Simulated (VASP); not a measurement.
# Te2Os (Fm-3m) in VASP: further runs

The runs below take Te2Os through single point, relaxation of cell and atoms, with PBE.

Program: VASP 6.6.1. These are calculated values, not measurements. Logs are shortened: lines on timing, memory, paths and dates and some standing lists are left out, and cuts for length are marked.

## 1. Starting point

The structure is cubic, space group Fm-3m (No. 225). Conventional cell: a = 6.540 Å, b = 6.540 Å, c = 6.540 Å, α = 90.00°, β = 90.00°, γ = 90.00°. Os (site symmetry m-3m) is surrounded by 8 Te at 2.83 Å. Around Te (site symmetry -43m) lie 4 Os at 2.83 Å.

The cell comes from a database or a generator and needn't be the stable form of this composition.

## 2. Single point, PBE

INCAR

```
PREC = Accurate
ENCUT = 520
EDIFF = 1E-7
ISMEAR = -1
SIGMA = 0.08
LREAL = False
LASPH = True
NELM = 100
ALGO = Normal
ISIF = 2
LWAVE = False
LCHARG = False
GGA = PE
NBANDS = 17
```

KPOINTS

```
Automatic mesh
0
Gamma
  10 10 10
```

POSCAR

```
Te2Os
1.0
    0.0000000000      3.2701172158      3.2701172158
    3.2701172158      0.0000000000      3.2701172158
    3.2701172158      3.2701172158      0.0000000000
Os Te
1 2
Direct
    0.0000000000      0.0000000000      0.0000000000
    0.2500000000      0.2500000000      0.2500000000
    0.7500000000      0.7500000000      0.7500000000
```

Potentials or basis: VASP PAW PBE potentials, release 64 (Os, Te).

Started as:

```console
cat potpaw_PBE.64/Os/POTCAR potpaw_PBE.64/Te/POTCAR > POTCAR
mpirun -np 1 vasp_std > vasp.out
```

OUTCAR:

```text
PREC = Accurate
   ENCUT = 520
   EDIFF = 1E-7
   ISMEAR = -1
   LREAL = False
   LASPH = True
   NELM = 100
   ISIF = 2
   GGA = PE

 ion  position               nearest neighbor table
   1  0.000  0.000  0.000-   2 2.83   3 2.83   3 2.83   3 2.83   3 2.83   2 2.83   2 2.83   2 2.83

   2  0.250  0.250  0.250-   1 2.83   1 2.83   1 2.83   1 2.83   3 3.27   3 3.27   3 3.27   3 3.27
                             3 3.27   3 3.27
   3  0.750  0.750  0.750-   1 2.83   1 2.83   1 2.83   1 2.83   2 3.27   2 3.27   2 3.27   2 3.27
                             2 3.27   2 3.27

  LATTYP: Found a face centered cubic cell.
 ALAT       =     6.5402344316

  Lattice vectors:

 A1 = (   0.0000000000,   3.2701172158,   3.2701172158)
 A2 = (   3.2701172158,   0.0000000000,   3.2701172158)
 A3 = (   3.2701172158,   3.2701172158,   0.0000000000)

Analysis of symmetry for initial positions (statically):
=====================================================================
 Subroutine PRICEL returns:
 Original cell was already a primitive cell.

 Routine SETGRP: Setting up the symmetry group for a
 face centered cubic supercell.

 Subroutine GETGRP returns: Found 48 space group operations
 (whereof 48 operations were pure point group operations)
 out of a pool of 48 trial point group operations.

The static configuration has the point symmetry O_h .

Analysis of symmetry for dynamics (positions and initial velocities):
=====================================================================
 Subroutine PRICEL returns:
 Original cell was already a primitive cell.

 Routine SETGRP: Setting up the symmetry group for a
 face centered cubic supercell.

 Subroutine GETGRP returns: Found 48 space group operations
 (whereof 48 operations were pure point group operations)
 out of a pool of 48 trial point group operations.

The dynamic configuration has the point symmetry O_h .

 Subroutine INISYM returns: Found 48 space group operations
 (whereof 48 operations are pure point group operations),
 and found     1 'primitive' translations

----------------------------------------------------------------------------------------

                                     Primitive cell

  volume of cell :      69.9391

  direct lattice vectors                    reciprocal lattice vectors
     0.000000000  3.270117216  3.270117216    -0.152899718  0.152899718  0.152899718
     3.270117216  0.000000000  3.270117216     0.152899718 -0.152899718  0.152899718
     3.270117216  3.270117216  0.000000000     0.152899718  0.152899718 -0.152899718

  length of vectors
     4.624644117  4.624644117  4.624644117     0.264830080  0.264830080  0.264830080

  position of ions in fractional coordinates (direct lattice)
     0.000000000  0.000000000  0.000000000
     0.250000000  0.250000000  0.250000000
     0.750000000  0.750000000  0.750000000

  ion indices of the primitive-cell ions
   primitive index   ion index
                 1           1
                 2           2
                 3           3

----------------------------------------------------------------------------------------

 KPOINTS: Automatic mesh

Automatic generation of k-mesh.
 Grid dimensions read from file:
 generate k-points for:   10   10   10

 Generating k-lattice:

  Cartesian coordinates                     Fractional coordinates (reciprocal lattice)
    -0.015289972  0.015289972  0.015289972     0.100000000  0.000000000  0.000000000
     0.015289972 -0.015289972  0.015289972     0.000000000  0.100000000  0.000000000
     0.015289972  0.015289972 -0.015289972     0.000000000  0.000000000  0.100000000

  Length of vectors
     0.026483008  0.026483008  0.026483008

  Shift w.r.t. Gamma in fractional coordinates (k-lattice)
     0.000000000  0.000000000  0.000000000

 Subroutine IBZKPT returns following result:
 ===========================================

 Found     47 irreducible k-points:

 Following reciprocal coordinates:
            Coordinates               Weight
  0.000000  0.000000  0.000000      1.000000
  0.100000  0.000000  0.000000      8.000000
  0.200000  0.000000  0.000000      8.000000
  0.300000  0.000000  0.000000      8.000000
  0.400000  0.000000  0.000000      8.000000
  0.500000  0.000000  0.000000      4.000000
[... 16 lines left out ...]
  0.300000  0.300000  0.000000      6.000000
  0.400000  0.300000  0.000000     24.000000
 [... further k-points ...]
   k-points           NKPTS =     47   k-points in BZ     NKDIM =     47   number of bands    NBANDS=     17
   number of dos      NEDOS =    301   number of ions     NIONS =      3
   total plane-waves  NPLWV =  46656
   dimension x,y,z NGX =    36 NGY =   36 NGZ =   36
   dimension x,y,z NGXF=    72 NGYF=   72 NGZF=   72
   ions per type =               1   2
   NGX,Y,Z   is equivalent  to a cutoff of  12.94, 12.94, 12.94 a.u.
   NGXF,Y,Z  is equivalent  to a cutoff of  25.88, 25.88, 25.88 a.u.
 SYSTEM =  unknown system
   PREC   = accura    normal or accurate (medium, high low for compatibility)
   ISTART =      0    job   : 0-new  1-cont  2-samecut
   ICHARG =      2    charge: 1-file 2-atom 10-const
   ISPIN  =      1    spin polarized calculation?
   LNONCOLLINEAR =      F non collinear calculations
   LSORBIT =      F    spin-orbit coupling
   LASPH  =      T    aspherical Exc in radial PAW
   ENCUT  =  520.0 eV  38.22 Ry    6.18 a.u.   8.60  8.60  8.60*2*pi/ulx,y,z
   NELM   =    100;   NELMIN=  2; NELMDL= -5     # of ELM steps
   EDIFF  = 0.1E-06   stopping-criterion for ELM
   LREAL  =      F    real-space projection
   EDIFFG = 0.1E-05   stopping-criterion for IOM
   NSW    =      0    number of steps for IOM
   IBRION =     -1    ionic relax: 0-MD 1-quasi-New 2-CG
   NFREE  =      0    steps in history (QN), initial steepest desc. (CG)
   ISIF   =      2    stress and relaxation
   ISYM   =      2    0-nonsym 1-usesym 2-fastsym
   POTIM  = 0.5000    time-step for ionic-motion
   TEBEG  =    0.0;   TEEND  =   0.0 temperature during run
   PSTRESS=    0.0 pullay stress
   NELECT =      20.0000    total number of electrons
   NUPDOWN=      -1.0000    fix difference up-down
   EMIN   =  10.00;   EMAX   =-10.00  energy-range for DOS
   EFERMI =   0.00;   METHOD = LEGACY
   ISMEAR =    -1;   SIGMA  =   0.08  broadening in eV -4-tet -1-fermi 0-gaus
   EFERMI_NEDOS =   21; number of points for ismear=-14 and -15
   IALGO  =     38    algorithm
   IMIX   =      4    mixing-type and parameters
     AMIX     =   0.40;   BMIX     =  1.00
     AMIX_MAG =   1.60;   BMIX_MAG =  1.00
  volume/ion in A,a.u.               =      23.31       157.32
  Fermi-wavevector in a.u.,A,eV,Ry     =   1.078561  2.038185 15.827583  1.163295
  Thomas-Fermi vector in A             =   2.214503
   LORBIT       =      0    0 simple, 1 ext, 2 COOP (PROOUT), +10 PAW based schemes
   GGA     = PE    functional components
   LHFCALC =     F    Hartree Fock is set to
   AEXX    =    0.0000 exact exchange contribution
   IVDW    =     0    specifies the selected vdW correction
   LEPSILON=     F    determine dielectric tensor
   LRPA    =     F    only Hartree local field effects (RPA)
 non-spin polarized calculation
  energy-cutoff  :      520.00
  volume of cell :       69.94
 maximum number of plane-waves:      1901
 NGX is ok and might be reduce to    36
   NGX = 17   NGY = 17   NGZ = 17

 number of electron      20.0000000 magnetization

 Free energy of the ion-electron system (eV)
  ---------------------------------------------------
  ext. energy  EPLUGINS =         0.00000000
  ---------------------------------------------------
  free energy    TOTEN  =       -16.82218601 eV

  energy without entropy =      -16.79977020  energy(sigma->0) =      -16.81097810

 E-fermi :   8.8604     XC(G=0): -10.7883

 val. band max:        8.8560779592   @ k =  -0.3000   0.4000   0.2000
 cond. band min:       8.8849039607   @ k =  -0.4000   0.1000   0.0000
 fundamental gap:      0.0288260015
 Fermi energy:         8.8603957415

 k-point     1 :       0.0000    0.0000    0.0000
  band No.  band energies     occupation
      1      -5.8745      2.00000
      2      -0.6672      2.00000
      3       2.8825      2.00000
      4       2.8825      2.00000
      5       2.8825      2.00000
      6       6.6260      2.00000
[... 9 lines left out ...]
     16      11.4245      0.00000
     17      12.1065      0.00000

 k-point     2 :       0.1000    0.0000    0.0000
  band No.  band energies     occupation
      1      -5.7794      2.00000
      2      -0.9551      2.00000
      3       2.9454      2.00000
      4       2.9454      2.00000
      5       3.2531      2.00000
      6       6.4533      2.00000
[... 9 lines left out ...]
     16      11.9155      0.00000
     17      13.1960      0.00000

 k-point     3 :       0.2000    0.0000    0.0000
  band No.  band energies     occupation
      1      -5.5004      2.00000
      2      -1.5895      2.00000
      3       3.1223      2.00000
      4       3.1223      2.00000
      5       4.0832      2.00000
      6       6.0993      2.00000
[... 9 lines left out ...]
     16      12.7631      0.00000
     17      15.0120      0.00000

 k-point     4 :       0.3000    0.0000    0.0000
  band No.  band energies     occupation
      1      -5.0584      2.00000
      2      -2.3147      2.00000
      3       3.3724      2.00000
      4       3.3724      2.00000
      5       4.8420      2.00000
      6       5.4459      2.00000
[... 9 lines left out ...]
     16      13.7466      0.00000
     17      16.3295      0.00000
[... 343 lines left out ...]
      1      -4.9188      2.00000
      2      -2.3824      2.00000
      3       2.7066      2.00000
      4       3.7686      2.00000
      5       4.5021      2.00000
      6       4.9476      2.00000
[... 9 lines left out ...]
     16      15.1792      0.00000
     17      15.7486      0.00000

 k-point    23 :       0.3000    0.3000    0.0000
  band No.  band energies     occupation
      1      -4.8235      2.00000
      2      -2.2611      2.00000
      3       2.8011      2.00000
      4       3.0804      2.00000
      5       3.0804      2.00000
      6       6.4870      2.00000
[... 9 lines left out ...]
     16      15.3484      0.00000
     17      15.8675      0.00000

 k-point    24 :       0.4000    0.3000    0.0000
  band No.  band energies     occupation
      1      -4.4611      2.00000
      2      -2.5628      2.00000
      3       2.1032      2.00000
      4       3.1435      2.00000
      5       3.1981      2.00000
      6       6.0418      2.00000
[... 9 lines left out ...]
     16      15.4850      0.00000
     17      16.6608      0.00000

 [... further k-points ...]

------------------------ aborting loop because EDIFF is reached ----------------------------------------

  FORCE on cell =-STRESS in cart. coord.  units (eV):
  Direction    XX          YY          ZZ          XY          YZ          ZX
  --------------------------------------------------------------------------------------
  -------------------------------------------------------------------------------------
  Total       -0.0518987     -0.0518987     -0.0518987     -0.0000000     -0.0000000     -0.0000000
  in kB       -1.1889049     -1.1889049     -1.1889049     -0.0000000     -0.0000000     -0.0000000
  external PRESSURE =      -1.1889049 kB  Pullay stress =       0.0000000 kB

 VOLUME and BASIS-vectors are now :
 -----------------------------------------------------------------------------
  energy-cutoff  :      520.00
  volume of cell :       69.94
      direct lattice vectors                 reciprocal lattice vectors
     0.000000000  3.270117216  3.270117216    -0.152899718  0.152899718  0.152899718
     3.270117216  0.000000000  3.270117216     0.152899718 -0.152899718  0.152899718
     3.270117216  3.270117216  0.000000000     0.152899718  0.152899718 -0.152899718

 POSITION                                       TOTAL-FORCE (eV/Angst)
 -----------------------------------------------------------------------------------
      0.00000      0.00000      0.00000        -0.000000      0.000000      0.000000
      1.63506      1.63506      1.63506        -0.000000     -0.000000     -0.000000
      4.90518      4.90518      4.90518         0.000000      0.000000     -0.000000
 -----------------------------------------------------------------------------------
    total drift:                                0.000000      0.000000      0.000000

  FREE ENERGIE OF THE ION-ELECTRON SYSTEM (eV)
  ---------------------------------------------------
  free  energy   TOTEN  =       -16.8221860128 eV

  energy  without entropy=      -16.7997701950  energy(sigma->0) =      -16.81097810
```

It took 61 s on 1 thread of Intel Xeon Platinum 8375C at 2.90GHz (Ice Lake), shared host; peak memory 0.23 GiB.

What came out:

* Free energy: -16.8222 eV
* Pressure: -0.1 GPa
* Band gap on the k mesh: none (metal or under the smearing width)

The run has no spin-orbit coupling, so splittings on Os, Te are missing.

(Continued in part 2 of 2.)
